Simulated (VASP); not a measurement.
**ZnCu2SnSe4 (space group I-42m): computed properties**

Level of theory: PBE GGA with D3 dispersion (Becke-Johnson damping), VASP's PBE PAW potentials (set 64) (plane waves; VASP).

```json
{
 "space_group": "I-42m (121)",
 "cell": "a = 5.6712 Å, b = 5.6712 Å, c = 11.4062 Å, α = 90.00°, β = 90.00°, γ = 90.00°",
 "volume_per_atom": "22.93 Å³/atom",
 "density": "5.68 g/cm³"
}
```

```
Cu2SnZnSe4
1.0
   -2.83561     2.83561     5.70309
    2.83561    -2.83561     5.70309
    2.83561     2.83561    -5.70309
Sn Se Cu Zn
1 4 2 1
Direct
  0.50000   0.50000   0.00000
  0.62477   0.62477   0.52019
  0.37523   0.89542   0.00000
  0.10458   0.10458   0.47981
  0.89542   0.37523   0.00000
  0.75000   0.25000   0.50000
  0.25000   0.75000   0.50000
  0.00000   0.00000   0.00000
```

The structure comes from a measured ZnCu2SnSe4 entry (I-42m) of the Crystallography Open Database, whose conditions weren't checked. It was relaxed first. Symmetry was kept, so distortions that lower it aren't found.
